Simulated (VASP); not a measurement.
These are PBEsol GGA, VASP's PBE PAW potentials (set 64) (plane waves; VASP) values and carry that method's errors. For the alloy's cell: Run with 520 eV cut-off, 14×14×4 Γ-centred mesh, tetrahedra with Blöchl corrections, potentials Ti_sv N C.

```csv
end member,E (eV/atom),V (Å³/atom),gap (eV)
TiC (rock salt),-9.9009,9.90,0.00
TiN (rock salt),-10.3905,9.30,0.00
```

An ordered cell with a fraction 0.75 of the second end member relaxes to

```
Ti4CN3
1.0
    0.00000     2.11114     2.11114
    2.11114     0.00000     2.11114
    8.46724     8.46724    -0.02268
Ti N C
4 3 1
Direct
  0.00026   0.00026   0.99980
  0.99699   0.99699   0.25226
  0.00301   0.00301   0.49774
  0.99974   0.99974   0.75020
  0.49597   0.49597   0.12802
  0.50000   0.50000   0.37500
  0.50403   0.50403   0.62198
  0.50000   0.50000   0.87500
```

Q: Estimate the mixing energy, the deviation from a linear volume and the gap.

A: Its energy is -10.2833 eV/atom, so the mixing energy is -15 meV/atom. The volume of 9.45 Å³/atom lies -0.1 % from the linear mean. The cell is without a gap at this level.
